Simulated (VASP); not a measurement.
# CaSiS3 (Amm2) in VASP: a series of runs

Runs on CaSiS3. Level: LDA. Tasks: single point, relaxation of cell and atoms.

Program: VASP 6.6.1. These are calculated values, not measurements. Logs are shortened: lines on timing, memory, paths and dates and some standing lists are left out, and cuts for length are marked.

## 1. The cell of the first run

It takes space group Amm2 (No. 38, orthorhombic). Conventional cell: a = 5.206 Å, b = 5.007 Å, c = 9.920 Å, α = 90.00°, β = 90.00°, γ = 90.00°. Ca (site symmetry mm2) has 6 S at 2.62 to 2.80 Å within 3.5 Å. Within 2.8 Å of Si (site symmetry mm2) lie 1 S at 2.12 Å. S (site symmetry mm2) has 1 Si at 2.12 Å and 2 Ca at 2.62 Å within 2.8 Å. Within 2.7 Å of S (site symmetry m) lie 1 S at 2.08 Å.

## 2. Single point, LDA

The input, INCAR:

```
SYSTEM = CaSiS3
PREC     = Accurate       ! precision mode
ENCUT    = 520            ! plane-wave cutoff, eV
EDIFF    = 1E-6           ! SCF threshold, eV
ISMEAR   = 0              ! smearing method
SIGMA    = 0.01           ! smearing width, eV
LREAL    = .FALSE.        ! projectors in reciprocal space
LASPH    = .TRUE.         ! aspherical terms in the spheres
NELM     = 80             ! most SCF steps
ALGO     = Normal         ! electronic algorithm
ISIF     = 2              ! what is computed and relaxed
LWAVE    = .FALSE.        ! write WAVECAR
LCHARG   = .FALSE.        ! write CHGCAR
NBANDS   = 24             ! bands
```

The input, KPOINTS:

```
Automatic mesh
0
G
  6 6 6
  0 0 0
```

The input, POSCAR:

```
CaSiS3
1.0
    5.2060423167      0.0000000000      0.0000000000
    0.0000000000      2.5033869427      4.9600493593
    0.0000000000     -2.5033869427      4.9600493593
Ca Si S
1 1 3
Direct
    0.5000000000      0.5390500203      0.5390500203
    0.0000000000      0.7834808475      0.7834808475
    0.0000000000      0.5698547379      0.5698547379
    0.5000000000      0.5914021266      0.0060921198
    0.5000000000      0.0060921198      0.5914021266
```

Potentials or basis: VASP PAW LDA potentials, release 64 (Ca_sv, Si, S).

Started as:

```bash
$ cat potpaw_LDA.64/Ca_sv/POTCAR potpaw_LDA.64/Si/POTCAR potpaw_LDA.64/S/POTCAR > POTCAR
$ mpirun -np 1 vasp_std > vasp.out
```

OUTCAR:

```text
SYSTEM = CaSiS3
   PREC = Accurate
   ENCUT = 520
   EDIFF = 1E-6
   ISMEAR = 0
   LREAL = .FALSE.
   LASPH = .TRUE.
   NELM = 80
   ISIF = 2

 ion  position               nearest neighbor table
   1  0.500  0.539  0.539-   3 2.62   3 2.62   5 2.78   4 2.78   5 2.80   4 2.80
   2  0.000  0.783  0.783-   3 2.12   4 2.81   5 2.81   4 2.81   5 2.81
   3  0.000  0.570  0.570-   2 2.12   1 2.62   1 2.62
   4  0.500  0.591  0.006-   5 2.08   1 2.78   1 2.80   2 2.81   2 2.81
   5  0.500  0.006  0.591-   4 2.08   1 2.78   1 2.80   2 2.81   2 2.81

  LATTYP: Found a base centered orthorhombic cell.
 ALAT       =     5.0067738854
 B/A-ratio  =     1.9813354758
 C/A-ratio  =     1.0397997664

  Lattice vectors:

 A1 = (   0.0000000000,   2.5033869427,  -4.9600493593)
 A2 = (   0.0000000000,   2.5033869427,   4.9600493593)
 A3 = (   5.2060423167,   0.0000000000,   0.0000000000)

Analysis of symmetry for initial positions (statically):
=====================================================================
 Subroutine PRICEL returns:
 Original cell was already a primitive cell.

 Routine SETGRP: Setting up the symmetry group for a
 base centered orthorhombic supercell.

 Subroutine GETGRP returns: Found  4 space group operations
 (whereof  4 operations were pure point group operations)
 out of a pool of  8 trial point group operations.

The static configuration has the point symmetry C_2v.

Analysis of symmetry for dynamics (positions and initial velocities):
=====================================================================
 Subroutine PRICEL returns:
 Original cell was already a primitive cell.

 Routine SETGRP: Setting up the symmetry group for a
 base centered orthorhombic supercell.

 Subroutine GETGRP returns: Found  4 space group operations
 (whereof  4 operations were pure point group operations)
 out of a pool of  8 trial point group operations.

The dynamic configuration has the point symmetry C_2v.

 Subroutine INISYM returns: Found  4 space group operations
 (whereof  4 operations are pure point group operations),
 and found     1 'primitive' translations

----------------------------------------------------------------------------------------

                                     Primitive cell

  volume of cell :     129.2861

  direct lattice vectors                    reciprocal lattice vectors
[... 89 lines left out ...]
   LSORBIT =      F    spin-orbit coupling
   LASPH  =      T    aspherical Exc in radial PAW
   ENCUT  =  520.0 eV  38.22 Ry    6.18 a.u.   9.68 10.33 10.33*2*pi/ulx,y,z
   NELM   =     80;   NELMIN=  2; NELMDL= -5     # of ELM steps
   EDIFF  = 0.1E-05   stopping-criterion for ELM
   LREAL  =      F    real-space projection
   EDIFFG = 0.1E-04   stopping-criterion for IOM
   NSW    =      0    number of steps for IOM
   IBRION =     -1    ionic relax: 0-MD 1-quasi-New 2-CG
   NFREE  =      0    steps in history (QN), initial steepest desc. (CG)
   ISIF   =      2    stress and relaxation
   ISYM   =      2    0-nonsym 1-usesym 2-fastsym
   POTIM  = 0.5000    time-step for ionic-motion
   TEBEG  =    0.0;   TEEND  =   0.0 temperature during run
   PSTRESS=    0.0 pullay stress
   NELECT =      32.0000    total number of electrons
   NUPDOWN=      -1.0000    fix difference up-down
   EMIN   =  10.00;   EMAX   =-10.00  energy-range for DOS
   EFERMI =   0.00;   METHOD = LEGACY
   ISMEAR =     0;   SIGMA  =   0.01  broadening in eV -4-tet -1-fermi 0-gaus
   EFERMI_NEDOS =   21; number of points for ismear=-14 and -15
   IALGO  =     38    algorithm
   IMIX   =      4    mixing-type and parameters
     AMIX     =   0.40;   BMIX     =  1.00
     AMIX_MAG =   1.60;   BMIX_MAG =  1.00
  volume/ion in A,a.u.               =      25.86       174.49
  Fermi-wavevector in a.u.,A,eV,Ry     =   1.027876  1.942405 14.374964  1.056530
  Thomas-Fermi vector in A             =   2.161844
   LORBIT       =      0    0 simple, 1 ext, 2 COOP (PROOUT), +10 PAW based schemes
   GGA     = CA    functional components
   LHFCALC =     F    Hartree Fock is set to
   AEXX    =    0.0000 exact exchange contribution
   IVDW    =     0    specifies the selected vdW correction
   LEPSILON=     F    determine dielectric tensor
   LRPA    =     F    only Hartree local field effects (RPA)
 non-spin polarized calculation
 Gauss-broadening in eV      SIGMA  =   0.01
  energy-cutoff  :      520.00
  volume of cell :      129.29
 maximum number of plane-waves:      3504
 NGX is ok and might be reduce to    40
   NGX = 19   NGY = 21   NGZ = 21

 number of electron      32.0000003 magnetization

 Free energy of the ion-electron system (eV)
  ---------------------------------------------------
  ext. energy  EPLUGINS =         0.00000000
  ---------------------------------------------------
  free energy    TOTEN  =       -25.55638206 eV

  energy without entropy =      -25.55638206  energy(sigma->0) =      -25.55638206

 E-fermi :   2.5974     XC(G=0):  -8.7008

 val. band max:        2.5400048558   @ k =   0.5000   0.5000   0.0000
 cond. band min:       3.3057221012   @ k =   0.0000  -0.3333   0.1667
 fundamental gap:      0.7657172454
 Fermi energy:         2.5973977018

 k-point     1 :       0.0000    0.0000    0.0000
  band No.  band energies     occupation
      1     -36.9378      2.00000
      2     -18.3645      2.00000
      3     -18.3297      2.00000
      4     -18.3096      2.00000
      5     -12.6260      2.00000
      6      -9.7709      2.00000
[... 637 lines left out ...]
     23       7.6586      0.00000
     24       8.0409      0.00000

 [... further k-points ...]
[... 5 lines left out ...]
  --------------------------------------------------------------------------------------
  -------------------------------------------------------------------------------------
  Total        0.0960823     -0.2109990      0.0306805      0.0000000      0.0000000      0.0000000
  in kB        1.1907000     -2.6148046      0.3802078      0.0000000      0.0000000      0.0000000
  external PRESSURE =      -0.3479656 kB  Pullay stress =       0.0000000 kB

 VOLUME and BASIS-vectors are now :
 -----------------------------------------------------------------------------
  energy-cutoff  :      520.00
  volume of cell :      129.29
      direct lattice vectors                 reciprocal lattice vectors
     5.206042317  0.000000000  0.000000000     0.192084493  0.000000000  0.000000000
     0.000000000  2.503386943  4.960049359     0.000000000  0.199729411  0.100805448
     0.000000000 -2.503386943  4.960049359     0.000000000 -0.199729411  0.100805448

 POSITION                                       TOTAL-FORCE (eV/Angst)
 -----------------------------------------------------------------------------------
      2.60302      0.00000      5.34743         0.000000      0.000000     -0.006916
      0.00000      0.00000      7.77221         0.000000      0.000000     -0.027899
      0.00000      0.00000      5.65302         0.000000      0.000000      0.034381
      2.60302      1.46526      2.96360         0.000000      0.117168      0.000217
      2.60302     -1.46526      2.96360         0.000000     -0.117168      0.000217
 -----------------------------------------------------------------------------------
    total drift:                                0.000000      0.000000      0.000496

  FREE ENERGIE OF THE ION-ELECTRON SYSTEM (eV)
  ---------------------------------------------------
  free  energy   TOTEN  =       -25.5563820592 eV

  energy  without entropy=      -25.5563820592  energy(sigma->0) =      -25.55638206
```

OSZICAR:

```text
N       E                     dE             d eps       ncg     rms          rms(c)
DAV:   1     0.215795782397E+03    0.21580E+03   -0.14157E+04  2496   0.117E+03
DAV:   2    -0.925595475192E+01   -0.22505E+03   -0.21318E+03  3216   0.270E+02
DAV:   3    -0.259121458261E+02   -0.16656E+02   -0.16475E+02  4136   0.671E+01
DAV:   4    -0.265701123083E+02   -0.65797E+00   -0.65604E+00  4032   0.120E+01
DAV:   5    -0.265911822320E+02   -0.21070E-01   -0.21068E-01  3696   0.156E+00    0.131E+01
DAV:   6    -0.256991590121E+02    0.89202E+00   -0.13903E+00  3200   0.552E+00    0.812E+00
DAV:   7    -0.255694074719E+02    0.12975E+00   -0.77852E-01  3296   0.424E+00    0.244E+00
DAV:   8    -0.255568060089E+02    0.12601E-01   -0.12284E-01  3000   0.178E+00    0.527E-01
DAV:   9    -0.255560797368E+02    0.72627E-03   -0.15826E-02  3224   0.724E-01    0.210E-01
DAV:  10    -0.255562344799E+02   -0.15474E-03   -0.18340E-03  3240   0.234E-01    0.112E-01
DAV:  11    -0.255563566551E+02   -0.12218E-03   -0.45741E-04  3144   0.101E-01    0.447E-02
DAV:  12    -0.255563711393E+02   -0.14484E-04   -0.50830E-05  3336   0.427E-02    0.226E-02
DAV:  13    -0.255563825566E+02   -0.11417E-04   -0.11280E-05  3008   0.180E-02    0.818E-03
DAV:  14    -0.255563820592E+02    0.49738E-06   -0.15938E-06  2800   0.712E-03
   1 F= -.25556382E+02 E0= -.25556382E+02  d E =-.258587E-18
```

stdout:

```text
POSCAR found type information on POSCAR CaSiS
 POSCAR found :  3 types and       5 ions
 scaLAPACK will be used
 LDA part: xc-table for (Slater(with rela. corr.)+CA(PZ))
 , standard interpolation
 POSCAR, INCAR and KPOINTS ok, starting setup
 FFT: planning ... GRIDC
 FFT: planning ... GRID_SOFT
 FFT: planning ... GRID
 WAVECAR not read
 entering main loop
```

Run time: 1.7 min. Hardware: 1 thread of Intel Xeon Platinum 8559C (Emerald Rapids), shared host; peak memory 0.31 GiB.

What came out:

```yaml
Free_energy: -25.5564 eV
Pressure: 0.0 GPa
Largest_force: 0.117 eV/Å
Band_gap_on_the_k_mesh: 0.77 eV, indirect (least direct gap 0.94 eV)
```

Forces on the atoms (eV/Å):
```
Ca   0.000  0.000 -0.007
Si   0.000  0.000 -0.028
S    0.000  0.000  0.034
S    0.000  0.117  0.000
S    0.000 -0.117  0.000
```

Stress tensor (GPa, compression positive):
```
 0.12  0.00  0.00
 0.00 -0.26  0.00
 0.00  0.00  0.04
```

## 3. Relaxation of cell and atoms, LDA

The input, INCAR:

```
SYSTEM = CaSiS3
  ALGO = Normal
  EDIFF = 1E-6
  EDIFFG = -0.001
  ENCUT = 600
  IBRION = 2
  ISIF = 3
  ISMEAR = 0
  LASPH = .True.
  LCHARG = .False.
  LREAL = .False.
  LWAVE = .False.
  NELM = 60
  NSW = 80
  PREC = Accurate
  SIGMA = 0.01
```

The input, KPOINTS:

```
k-points
0
Gamma
  6 6 6
  0 0 0
```

The input, POSCAR:

```
CaSiS3
1.0
    5.2060668759      0.0000000000      0.0000000000
    0.0000000000      2.5034401389      4.9593495838
    0.0000000000     -2.5034401389      4.9593495838
Ca Si S
1 1 3
Direct
    0.5000000000      0.5390375027      0.5390375027
    0.0000000000      0.7835159517      0.7835159517
    0.0000000000      0.5698597239      0.5698597239
    0.5000000000      0.5913984055      0.0060682682
    0.5000000000      0.0060682682      0.5913984055
```

Potentials or basis: VASP PAW LDA potentials, release 64 (Ca_sv, Si, S).

Started as:

```bash
$ cat potpaw_LDA.64/Ca_sv/POTCAR potpaw_LDA.64/Si/POTCAR potpaw_LDA.64/S/POTCAR > POTCAR
$ mpirun -np 1 vasp_std > vasp.out
```

It took 30 min on 1 thread of Intel Xeon Platinum 8559C (Emerald Rapids), shared host; peak memory 0.35 GiB.

It converged, with:

- Free energy: -25.5579 eV
- Relaxed volume: 25.93 Å³/atom
- Relaxed cell: a = 5.210 Å, b = 5.562 Å, c = 5.562 Å, α = 53.55°, β = 90.00°, γ = 90.00°
- Space group after relaxing (to 0.05 Å): Amm2 (No. 38)
- Energy gained by relaxing: 0.1 meV/atom
- Ionic steps: 63
- Pressure after relaxing: 0.0 GPa
- Band gap on the k mesh: 0.83 eV, indirect (least direct gap 1.01 eV)

Step by step:
```csv
step,energy change (eV),largest force (eV/Å),pressure (GPa),volume (Å³)
1,0.0000,0.1178,0.00,129.27
3,-0.0005,0.0236,0.06,129.27
5,-0.0006,0.0096,-0.01,129.64
7,-0.0006,0.0061,0.00,129.53
9,-0.0006,0.0079,-0.01,129.59
11,-0.0007,0.0095,0.00,129.64
13,-0.0007,0.0076,0.00,129.63
15,-0.0007,0.0089,0.01,129.63
17,-0.0007,0.0054,-0.01,129.65
19,-0.0007,0.0034,-0.01,129.65
21,-0.0007,0.0099,0.00,129.62
23,-0.0007,0.0060,0.01,129.63
25,-0.0007,0.0057,0.00,129.63
27,-0.0007,0.0062,0.00,129.63
29,-0.0007,0.0026,0.01,129.62
31,-0.0007,0.0044,0.01,129.62
33,-0.0007,0.0032,0.01,129.63
35,-0.0007,0.0030,0.00,129.65
37,-0.0007,0.0017,-0.01,129.64
39,-0.0007,0.0047,0.00,129.63
41,-0.0007,0.0034,0.00,129.63
43,-0.0007,0.0105,-0.01,129.66
45,-0.0007,0.0021,0.00,129.64
47,-0.0007,0.0017,0.00,129.64
49,-0.0007,0.0014,0.01,129.65
51,-0.0007,0.0020,0.00,129.66
53,-0.0007,0.0012,0.00,129.65
55,-0.0007,0.0011,0.00,129.65
57,-0.0007,0.0014,0.00,129.65
59,-0.0007,0.0015,0.00,129.65
61,-0.0007,0.0015,0.00,129.65
63,-0.0007,0.0006,0.00,129.65
```

Final structure:
```
Ca Si S
1.0
     5.20979    0.00000    0.00000
     0.00000    2.50573    4.96581
     0.00000   -2.50573    4.96581
Ca Si S
1 1 3
Cartesian
  2.6049 0.0000 5.3506
  0.0000 0.0000 7.7802
  0.0000 0.0000 5.6638
  2.6049 1.4716 2.9670
  2.6049 -1.4716 2.9670
```

Levels at points of the mesh, in eV from the valence-band top:
| k point | band 14 | band 15 | band 16 | band 17 | band 18 | band 19 |
| --- | --- | --- | --- | --- | --- | --- |
| (0.00, 0.00, 0.00) | -1.51 | -0.69 | -0.28 | 1.63 | 2.18 | 2.58 |
| (0.50, 0.00, 0.00) | -1.18 | -0.68 | -0.53 | 1.91 | 2.56 | 3.63 |
| (0.00, 0.50, 0.00) | -1.64 | -1.42 | -1.24 | 0.88 | 1.73 | 3.15 |
| (0.50, 0.50, 0.00) | -1.73 | -1.31 | 0.00 | 1.01 | 1.75 | 3.25 |
| (0.00, 0.50, 0.50) | -1.21 | -1.08 | -0.82 | 2.62 | 3.17 | 4.20 |
| (0.50, 0.50, 0.50) | -1.29 | -0.28 | -0.22 | 1.42 | 3.16 | 3.71 |
